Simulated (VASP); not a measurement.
A cell of Mg₂Ge (antifluorite) near equilibrium:

```yaml
crystal:
  lattice:
    - [0.00000, 3.20442, 3.20442]
    - [3.20442, 0.00000, 3.20442]
    - [3.20442, 3.20442, 0.00000]
  atoms:
    - { symbol: Mg, position: [0.25000, 0.25000, 0.25000] }
    - { symbol: Mg, position: [0.75000, 0.75000, 0.75000] }
    - { symbol: Ge, position: [0.00000, 0.00000, 0.00000] }
```

All values below come from PBE GGA, VASP's PBE PAW potentials (set 64) (plane waves; VASP 6.6.1).

| run | ΔE (meV/atom) | σxx | σyy | σzz | largest shear component, with its sign (GPa) | gap (eV) |
|---|---|---|---|---|---|---|
| as it is | 0.0 | 0.09 | 0.09 | 0.09 | 0.00 | 0.16 |
| after one change | 4.8 | 2.19 | 2.19 | 0.81 | 0.00 | 0.08 |
Stress is in GPa, positive when the cell is compressed; gaps are those on the k-mesh, and 0.00 means metallic.

Task: What was changed between the two runs?
A) shear strain γ_xy = +4.0 %
B) biaxial strain of -1.5 % in the xy plane
C) shear strain γ_xy = -3.0 %
D) shear strain γ_xz = -3.0 %

Result: B, biaxial strain of -1.5 % in the xy plane

The compound is Mg2Ge in the antifluorite structure.
